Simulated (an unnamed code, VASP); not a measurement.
# AlAs: VASP beside the unnamed code

Wanted: the spread between two codes on one cell, functional and k mesh. The cell is taken from a series of runs on this material, whose earlier steps may have relaxed, scaled, displaced or heated it; both programs get it as it stands.

Calculated with the unnamed code; plane waves, with VASP 6.6.1 beside it; PBE0.

## Step 1: The starting structure

The cell holds 2 atoms: 1 Al and 1 As. Its edges and angles: a = 4.057 Å, b = 4.057 Å, c = 24.100 Å, α = 90.0°, β = 90.0°, γ = 120.0°. Vacuum lies along c.

## Step 2: VASP: single point, PBE0

A single point takes one fixed geometry, so differences don't come from the geometry; what else differs is listed under the comparison.

Lines of VASP's logs that name or quote its potential files are left out.

The run reads the wave functions of an earlier VASP run, which isn't shown here.

The input, INCAR:

```
SYSTEM = AlAs
PREC = Accurate
ENCUT = 400
EDIFF = 1E-06
NELM = 100
ISMEAR = 0
SIGMA = 0.01
LREAL = .FALSE.
ALGO = Normal
LHFCALC = .TRUE.
AEXX = 0.25
GGA = PE
LASPH = .TRUE.
NBANDS = 10
PRECFOCK = Fast
LORBIT = 11
LWAVE = .FALSE.
LCHARG = .FALSE.
NCORE = 4
ISIF = 2
LDIPOL = .TRUE.
IDIPOL = 3
DIPOL = 0.5 0.5 0.5
LVHAR = .TRUE.
```

The input, POSCAR:

```
AlAs
1.0
    4.0571401681      0.0000000000      0.0000000000
   -2.0285700841      3.5135864523      0.0000000000
    0.0000000000      0.0000000000     24.1000000000
Al As
1 1
Direct
    0.3333333333      0.6666666667      0.4909460612
    0.6666666667      0.3333333333      0.5090539388
```

The input, KPOINTS:

```
Automatic mesh
0
Gamma
3 3 1
0 0 0
```

The projector-augmented-wave data sets are Al and As (PBE family, release 64).

Started as:

```sh
mpirun -np 4 vasp_std
```

Numbers of over 12 decimals in the logs are rounded to 6 here.

Output:

```text
[banner, memory and clock lines left out]
running    4 mpi-ranks, on    1 nodes
 distrk:  each k-point on    4 cores,    1 groups
 distr:  one band on    4 cores,    1 groups

 POSCAR found type information on POSCAR AlAs
 POSCAR found :  2 types and       2 ions
 LDA part: xc-table for (Slater+PW92), standard interpolation
 found WAVECAR, reading the header
 POSCAR, INCAR and KPOINTS ok, starting setup
 FFT: planning ... GRIDC
 FFT: planning ... GRID_SOFT
 FFT: planning ... GRID
 reading WAVECAR
 the WAVECAR file was read successfully
 initial charge from wavefunction
 entering main loop
       N       E                     dE             d eps       ncg     rms          rms(c)
DAV:   1    -0.105720435985E+02   -0.10572E+02   -0.73113E-01    78   0.493E+00    0.835E+00
DAV:   2    -0.105791737785E+02   -0.71302E-02   -0.23533E-02    92   0.981E-01    0.607E+00
DAV:   3    -0.105781439860E+02    0.10298E-02   -0.18937E-03    92   0.232E-01    0.419E+00
DAV:   4    -0.105776686149E+02    0.47537E-03   -0.38638E-04    96   0.894E-02    0.249E+00
DAV:   5    -0.105775230631E+02    0.14555E-03   -0.13661E-04    98   0.490E-02    0.147E+00
DAV:   6    -0.105774755039E+02    0.47559E-04   -0.33143E-05    90   0.266E-02    0.859E-01
DAV:   7    -0.105774597070E+02    0.15797E-04   -0.91053E-06    82   0.156E-02    0.502E-01
DAV:   8    -0.105774552390E+02    0.44681E-05   -0.32318E-06    88   0.969E-03    0.290E-01
DAV:   9    -0.105774543994E+02    0.83959E-06   -0.10788E-06    90   0.573E-03
   1 F= -.10577454E+02 E0= -.10577454E+02  d E =-.601939E-15
```

Parts of OUTCAR (step 2):

```text
ion  position               nearest neighbor table
   1  0.333  0.667  0.491-   2 2.38   2 2.38   2 2.38
   2  0.667  0.333  0.509-   1 2.38   1 2.38   1 2.38

  LATTYP: Found a hexagonal cell.
 ALAT       =     4.0571401681
 C/A-ratio  =     5.9401447822

 Subroutine GETGRP returns: Found  6 space group operations
 (whereof  6 operations were pure point group operations)

The static configuration has the point symmetry C_3v.

 Found      3 irreducible k-points:

   k-points           NKPTS =      3   k-points in BZ     NKDIM =      9   number of bands    NBANDS=     10

   dimension x,y,z NGX =    28 NGY =   28 NGZ =  160
   dimension x,y,z NGXF=    56 NGYF=   56 NGZF=  320

   ENCUT  =  400.0 eV  29.40 Ry    5.42 a.u.   6.62  6.62 39.30*2*pi/ulx,y,z

   NELECT =       8.0000    total number of electrons

 k-points in reciprocal lattice and weights: Automatic mesh
   0.00000000  0.00000000  0.00000000       0.111
   0.33333333 -0.00000000  0.00000000       0.667
   0.33333333  0.33333333  0.00000000       0.222

  exchange ACFDT corr.  =         0.00000000  see jH, gK, PRB 81, 115126

 dipolmoment           0.000000      0.000000      0.067797 electrons x Angstroem

 average (electrostatic) potential at core
       1 -80.0277       2 -53.0252

 E-fermi :  -4.7242

 k-point     1 :       0.0000    0.0000    0.0000
  band No.  band energies     occupation
      1     -16.7830      2.00000
      2      -7.0496      2.00000
      3      -5.4817      2.00000
      4      -5.4817      2.00000
      5      -1.4998      0.00000
      6       0.1871      0.00000
      7       0.9219      0.00000
      8       1.4223      0.00000
      9       1.5808      0.00000
    ...

 k-point     2 :       0.3333   -0.0000    0.0000
  band No.  band energies     occupation
      1     -15.9319      2.00000
      2      -9.4633      2.00000
      3      -6.4161      2.00000
      4      -5.8087      2.00000
      5      -0.8069      0.00000
      6      -0.1010      0.00000
      7       1.7119      0.00000
      8       2.2767      0.00000
      9       2.7163      0.00000
    ...

 k-point     3 :       0.3333    0.3333    0.0000
  band No.  band energies     occupation
      1     -15.3203      2.00000
      2     -10.2438      2.00000
      3      -8.2865      2.00000
      4      -4.7775      2.00000
      5      -1.2006      0.00000
      6       1.6757      0.00000
      7       3.2076      0.00000
      8       3.7385      0.00000
      9       3.7695      0.00000
    ...

  Total       -0.6462934     -0.6462934     -0.1186379      0.0000000      0.0000000      0.0000000
  in kB       -3.0140650     -3.0140650     -0.5532818      0.0000000      0.0000000      0.0000000
  external PRESSURE =      -2.1938039 kB  Pullay stress =       0.0000000 kB

  energy-cutoff  :      400.00
  volume of cell :      343.55
      direct lattice vectors                 reciprocal lattice vectors
     4.057140168  0.000000000  0.000000000     0.246479037  0.142304738  0.000000000
    -2.028570084  3.513586452  0.000000000     0.000000000  0.284609476  0.000000000
     0.000000000  0.000000000 24.100000000     0.000000000  0.000000000  0.041493776

 POSITION                                       TOTAL-FORCE (eV/Angst)
 -----------------------------------------------------------------------------------
     -0.00000      2.34239     11.83180         0.000000     -0.000000      0.206434
      2.02857      1.17120     12.26820        -0.000000      0.000000     -0.206434
 -----------------------------------------------------------------------------------
    total drift:                               -0.000000      0.000000     -0.000347

  FREE ENERGIE OF THE ION-ELECTRON SYSTEM (eV)
  ---------------------------------------------------
  free  energy   TOTEN  =       -10.5774543994 eV

  energy  without entropy=      -10.5774543994  energy(sigma->0) =      -10.57745440

 vacuum level on the upper side and lower side of the slab         1.621         0.760

 total charge
# of ion       s       p       d       tot
------------------------------------------
    1        0.474   0.364   0.000   0.839
    2        1.205   1.700   0.020   2.925
--------------------------------------------------
tot          1.679   2.064   0.020   3.764
```

The gap is read on the k-mesh alone, so it is an upper bound where the band edges lie off the mesh. The k-mesh is coarse for unscreened exact exchange, which converges slowly with it.

## Step 3: unnamed code: single point, PBE0

The unnamed code runs on its PAW soft_1 files.

The same cell, functional and mesh now go to the unnamed code, which takes its cutoff from its data sets.

The input, input.yaml:

```yaml
crystal:
  lattice:
    - [4.0571401681, 0.0, 0.0]
    - [-2.0285700841, 3.5135864523, 0.0]
    - [0.0, 0.0, 24.1]
  atoms:
    - { symbol: Al, position: [0.3333333333, 0.6666666667, 0.4909460612] }
    - { symbol: As, position: [0.6666666667, 0.3333333333, 0.5090539388] }
  periodic: [true, true, false]
kpoints:
  mp_grid: { grid: [3, 3, 1] }
  band_path:
    path: [[0.0, 0.0, 0.0], [0.5, 0.0, 0.0], [0.3333333333, 0.3333333333, 0.0]]
    npoints: 1
hamiltonian:
  xc: pbe0
  pseudopotentials: { kind: paw, paw: { folder: soft_1 } }
scf:
  occupations: { method: fixed }
  n_extra_bands: 4
output:
  eigenvalues: true
```

Started as:

```sh
dft run input.yaml --threads 8 --pin off --max-ram 17510MiB --backend cpu --events-out ev --progress --plain --runs-dir out
```

Output:

```text
scf.n_extra_bands = 4 over 9 filled bands (N_el = 18.0): the run solves 13 bands
Engine: dft, aarch64-unknown-linux-gnu
Pseudopotentials: kind: paw
Pseudopotential: Al, paw, valence charge 3, recommended cutoff 420 eV (normal), soft_1/Al.paw
Pseudopotential: As, paw, valence charge 15, recommended cutoff 420 eV (normal), soft_1/As.paw
Functional definition: PBE0
  parameter a = 0.25
  parameter kappa = 0.804
  parameter beta = 0.066725
  exchange = (1 - a)*pbe_x(kappa = kappa, mu = beta*pi^2/3) + a*exact_x
  correlation = pbe_c(beta = beta)
davidson cushion auto → on  (no smearing: the cushion is to keep the highest requested band from converging to the state above it; pin scf.eigensolver.cushion to override)
Crystal: 2 atoms, lattice volume = 343.548 Å³
Basis set: ecut = 420 eV, 6681 PW (Γ)
Bands: 13, of which v1, the nominal top of the filled ones, is band 9 counted from 1 (8 counted from 0)
Symmetry: 6 space group operations
Space group: P3m1 (ITA 156), of the structure as read, at distance tolerance 7.0e-5 Å
k-points: 3 of 9 (time reversal used)
Non-local potential: Al, projectors of the file, l = 0: 2, l = 1: 2, l = 2: 1
Non-local potential: As, projectors of the file, l = 0: 2, l = 1: 2, l = 2: 3, l = 3: 1
PAW form: soft (Blöchl's): semilocal exchange-correlation on the pseudo side does not see the compensation charge
PAW frozen core: Al, regenerated for the run's functional, and the local potential with it (the file was generated under x = pbe(κ = 0.804, μ = 0.219515), c = pbe(β = 0.066725))
PAW frozen core: As, regenerated for the run's functional, and the local potential with it (the file was generated under x = pbe(κ = 0.804, μ = 0.219515), c = pbe(β = 0.066725))
PAW one-centre angular grid: Al, 110 points (default); XC on 64 Gauss nodes
PAW one-centre angular grid: As, 590 points (default); XC on 64 Gauss nodes
Initial density: superposition of atomic densities (neutral atoms: chi_scale 0, normalization atom)
Initial wavefunctions: pseudopotential atomic-orbital guess
Functional: x = pbe(κ = 0.804, μ = 0.219515), c = pbe(β = 0.066725), warm-up for x = 0.75 pbe(κ = 0.804, μ = 0.219515) + 0.25 exact, c = pbe(β = 0.066725)
iter 1 solved again at ethr=1.06e-2 eV; its pass at ethr=1.00e-1 eV (dr2=1.90e0 eV) is discarded
SCF iter   1: F=—  HF=-5393.898758 eV  |F-HF|=—  |Δ(HF+E_count)|=         —  Δρ=1.66e-2  dr2=1.91e0  ethr=1.06e-2  ⟨swp⟩=5.0  Hψ=237  notcnv=0
preconditioner: auto → none  [insulator: Δε(μ)=1.946 eV  Ē_g=9.387 eV  n_scr=12 (ndim 8)  ℏωp=5.7 eV  f_vac=0.769]
SCF iter   2: F=—  HF=-5393.550119 eV  |F-HF|=—  |Δ(HF+E_count)|=   3.49e-1  Δρ=8.15e-3  dr2=8.12e-1  ethr=1.06e-2  ⟨swp⟩=5.0  Hψ=115  notcnv=0  defer=3
SCF iter   3: F=—  HF=-5393.449851 eV  |F-HF|=—  |Δ(HF+E_count)|=   1.00e-1  Δρ=4.99e-3  dr2=3.10e-1  ethr=4.51e-3  ⟨swp⟩=4.3  Hψ=112  notcnv=0  defer=2
SCF iter   4: F=—  HF=-5393.399285 eV  |F-HF|=—  |Δ(HF+E_count)|=   5.06e-2  Δρ=2.51e-3  dr2=4.92e-2  ethr=1.72e-3  ⟨swp⟩=3.7  Hψ=98  notcnv=0  defer=1
iter 5 solved again at ethr=9.57e-6 eV; its pass at ethr=2.73e-4 eV (dr2=1.72e-3 eV) is discarded
SCF iter   5: F=—  HF=-5393.393247 eV  |F-HF|=—  |Δ(HF+E_count)|=   6.04e-3  Δρ=6.29e-4  dr2=1.69e-3  ethr=9.57e-6  ⟨swp⟩=5.7  Hψ=244  notcnv=0
SCF iter   6: F=-5393.393172 eV  HF=-5393.393160 eV  |F-HF|=1.26e-5  |Δ(HF+E_count)|=   8.74e-5  Δρ=1.48e-4  dr2=6.86e-5  ethr=9.36e-6  ⟨swp⟩=3.0  Hψ=96  notcnv=0
SCF 1 stopped early in 6 iterations: F = -5393.393172 eV  dr2 = 6.86e-5
  greatest PAW one-centre occupation: 0.999 electrons in one spin orbital (limit 2), on the As atom at site 1 (counted from 0), in its partial waves of l = 2
Initial density: handed on by an earlier stage of this run
Initial wavefunctions: those handed on with the density
Functional: x = 0.75 pbe(κ = 0.804, μ = 0.219515) + 0.25 exact, c = pbe(β = 0.066725)
Exchange kernel: α = 0.2500, full range, Wigner–Seitz truncation, v(0) = 6867.5416 eV·Å³, q-mesh 3×3×1, nearest image of the exchange supercell L = 12.17 Å, pair-density grid 18×18×96, without the augmentation charges, whose exchange is taken in its separable form by FFT convolution over the k-point mesh (sized by the pseudopotential files, 24×24×162 at the most)
Frozen-core exchange: fock
SCF iter   1: F=—  HF=-5395.164021 eV  |F-HF|=—  |Δ(HF+E_count)|=         —  Δρ=1.64e-3  dr2=1.35e-2  ethr=3.81e-6  ⟨swp⟩=15.0  Hψ=263  notcnv=1
preconditioner: auto → none  [insulator: Δε(μ)=3.228 eV  Ē_g=10.383 eV  n_scr=12 (ndim 8)  ℏωp=5.7 eV  f_vac=0.786]
SCF iter   2: F=—  HF=-5395.156453 eV  |F-HF|=—  |Δ(HF+E_count)|=   7.57e-3  Δρ=5.98e-4  dr2=5.57e-3  ethr=3.81e-6  ⟨swp⟩=4.3  Hψ=166  notcnv=0
SCF iter   3: F=—  HF=-5395.155333 eV  |F-HF|=—  |Δ(HF+E_count)|=   1.12e-3  Δρ=1.32e-4  dr2=9.56e-4  ethr=3.81e-6  ⟨swp⟩=4.7  Hψ=130  notcnv=0
SCF iter   4: F=—  HF=-5395.162087 eV  |F-HF|=—  |Δ(HF+E_count)|=   6.75e-3  Δρ=2.17e-4  dr2=2.11e-4  ethr=1.57e-7  ⟨swp⟩=7.7  Hψ=192  notcnv=0
SCF iter   5: F=—  HF=-5395.162013 eV  |F-HF|=—  |Δ(HF+E_count)|=   7.34e-5  Δρ=3.35e-5  dr2=5.26e-5  ethr=1.57e-7  ⟨swp⟩=4.3  Hψ=144  notcnv=0
SCF iter   6: F=—  HF=-5395.162219 eV  |F-HF|=—  |Δ(HF+E_count)|=   2.06e-4  Δρ=4.47e-5  dr2=1.17e-5  ethr=8.01e-8  ⟨swp⟩=5.0  Hψ=131  notcnv=0
SCF iter   7: F=-5395.162216 eV  HF=-5395.162216 eV  |F-HF|=3.92e-8  |Δ(HF+E_count)|=   2.56e-6  Δρ=2.69e-6  dr2=2.66e-6  ethr=5.05e-8  ⟨swp⟩=3.0  Hψ=95  notcnv=0
SCF 2 stopped early in 7 iterations: F = -5395.162216 eV  dr2 = 2.66e-6
hybrid outer 1: dexx = +8.111e-3 eV, tail = 3.74e-5 eV
Exchange kernel: α = 0.2500, full range, Wigner–Seitz truncation, v(0) = 6867.5416 eV·Å³, q-mesh 3×3×1, nearest image of the exchange supercell L = 12.17 Å, pair-density grid 18×18×96, without the augmentation charges, whose exchange is taken in its separable form by FFT convolution over the k-point mesh (sized by the pseudopotential files, 24×24×162 at the most)
Frozen-core exchange: fock
SCF iter   1: F=—  HF=-5395.162494 eV  |F-HF|=—  |Δ(HF+E_count)|=         —  Δρ=2.11e-5  dr2=2.71e-6  ethr=1.04e-6  ⟨swp⟩=2.7  Hψ=92  notcnv=0
preconditioner: auto → none  [insulator: Δε(μ)=3.248 eV  Ē_g=10.355 eV  n_scr=12 (ndim 8)  ℏωp=5.7 eV  f_vac=0.787]
iter 2 solved again at ethr=8.84e-10 eV; its pass at ethr=1.34e-8 eV (dr2=1.59e-7 eV) is discarded
SCF iter   2: F=—  HF=-5395.162496 eV  |F-HF|=—  |Δ(HF+E_count)|=   1.52e-6  Δρ=8.81e-6  dr2=4.37e-7  ethr=8.84e-10  ⟨swp⟩=3.3  Hψ=254  notcnv=0  defer=2
SCF iter   3: F=—  HF=-5395.162497 eV  |F-HF|=—  |Δ(HF+E_count)|=   1.08e-6  Δρ=6.09e-6  dr2=1.73e-7  ethr=8.84e-10  ⟨swp⟩=4.7  Hψ=141  notcnv=0
SCF iter   4: F=-5395.162497 eV  HF=-5395.162497 eV  |F-HF|=1.20e-9  |Δ(HF+E_count)|=   2.84e-8  Δρ=1.24e-6  dr2=1.84e-8  ethr=6.51e-10  ⟨swp⟩=3.0  Hψ=100  notcnv=0
SCF 3 converged in 4 iterations: F = -5395.162497 eV  dr2 = 1.84e-8
hybrid outer 2: dexx = +1.504e-6 eV, tail = 6.05e-8 eV, Δε = 3.45e-3 eV (about 2.02e-4 eV left of the loop's levels)
NSCF: frozen V_eff on 3 k-points
hybrid SCF converged: 2 outer / 11 inner (+6 warm-up), last move |dexx| = 1.50e-6 eV, tail = 6.05e-8 eV
Stability not checked: this state was not tested for a lower state beside it, because the functional holds exact exchange (a hybrid, or Hartree-Fock), whose exchange loop this test does not read (fock_operator; see scf.lower_state_search)
Free energy (F): -5395.162497 eV
Frozen-core exchange: fock
Harris-Foulkes:  -5395.162497 eV  (|F-HF|=1.20e-9)
Internal energy: -5395.162497 eV  (E = F + TS)
E sigma→0 (E₀):  -5395.162497 eV
Fermi energy:    -5.926965 eV
--- Per-component energies (eV) ---
  E_band       = -519.198369
  E_kinetic    = 118.352863
  E_local      = -13448.750916  (includes V_loc(G=0)·N_el)
  E_nonlocal   = -384.659853
  E_hartree    = 6732.739867
  E_xc         = -82.513194
  E_vxc        = -78.340648  (∫ρ·V_xc dr)
  E_exx        = -72.036574  (= α·E_x^exact, valence–valence)
  E_paw        = -2435.368989  (= ΣΔE_a)
  E_vpaw       = -47.204740  (= ΣTr[D̂ρ^β])
  E_aug_tail   = -0.000008  (compensation charges beyond the density's cutoff)
  E_ewald      = 4177.906832
  E_core_change = -0.832525  (= ΣΔE_core)
  E_smearing   = -0.000000  (= −TS)
  E_closure    = -0.000000  (closes the sum)
  Σ components = -5395.162497   (vs F -5395.162497, Δ=-9.09e-13)
--- Band table (eV) ---
  k-point 0: bands = [... 5 lower, -17.9257, -8.2467, -6.6276, -6.6276, -2.6781, -0.9674, -0.0010, 0.3909]
  k-point 1: bands = [... 5 lower, -17.0768, -10.6197, -7.5654, -6.9760, -1.9984, -1.2909, 0.5609, 1.2942]
  k-point 2: bands = [... 5 lower, -16.4687, -11.3968, -9.4459, -5.9270, -2.3953, 0.4713, 2.0233, 2.5466]
  the weakly bound empty levels are not read free of the cell's end (exact_exchange)
```

Run time: 8.6 s. Hardware: 8 threads of Arm Neoverse V1, shared host; peak memory 0.85 GiB.

Reading the cycles: dr2 is the Hartree energy of the density residual (eV), the measure of convergence; HF is the Harris–Foulkes estimate of the energy, which meets the free energy F at convergence.

## Step 4: Side by side

Known differences besides the potentials themselves: exact exchange at q = 0 is treated differently, which shows on coarse meshes; VASP keeps PBE cores, the unnamed code makes them for the functional; fixed occupations in the unnamed code, narrow Gaussian smearing in VASP; the unnamed code cuts the interaction across the vacuum, VASP repeats the sheet with a dipole correction (LDIPOL); the data sets hold 18 valence electrons in the unnamed code (on its PAW soft_1 files) and 8 in VASP; the cutoff is 420 eV in the unnamed code and 400 eV in VASP; VASP takes a coarser grid for exact exchange (PRECFOCK = Fast). Total energies have different zeros and are not compared.

Both answers:

```csv
quantity,unnamed code,VASP,difference
gap on the k mesh (eV),3.249,3.278,-0.029
```

A gap on the mesh is an upper bound, since the band edges may lie between its points. Where the cell holds vacuum, a pressure given here is an average over it and none of the material.

## Step 5: Outcome

| Item | Value |
| --- | --- |
| difference in gap on the k mesh (single point, PBE0) | -0.029 eV |

What this shows: The difference in gap on the k mesh is -0.029 eV (single point, PBE0), within the 0.08 eV picked in this series as the mark of a large difference. The data sets hold unlike numbers of valence electrons (18 in the unnamed code and 8 in VASP), so part of the differences may come from the potentials. Such differences can come from data sets, numerical settings and the points named under the comparisons, not from the functional's error against experiment.

[Lines on the potential files, build, host, timing and source positions are cut from VASP's logs without a mark.]

[Logs are printed without paths, hosts, clocks, repeated set-up lines and the standing remarks that a program may print on its own settings, such as how far it seeks lower states.]

[Hosts, paths, dates, database ids (printed as entryN), source tags and the programs' standing remarks are cut or masked in the printed files.]

[VASP runs that did not converge can be left out without a line of their own.]
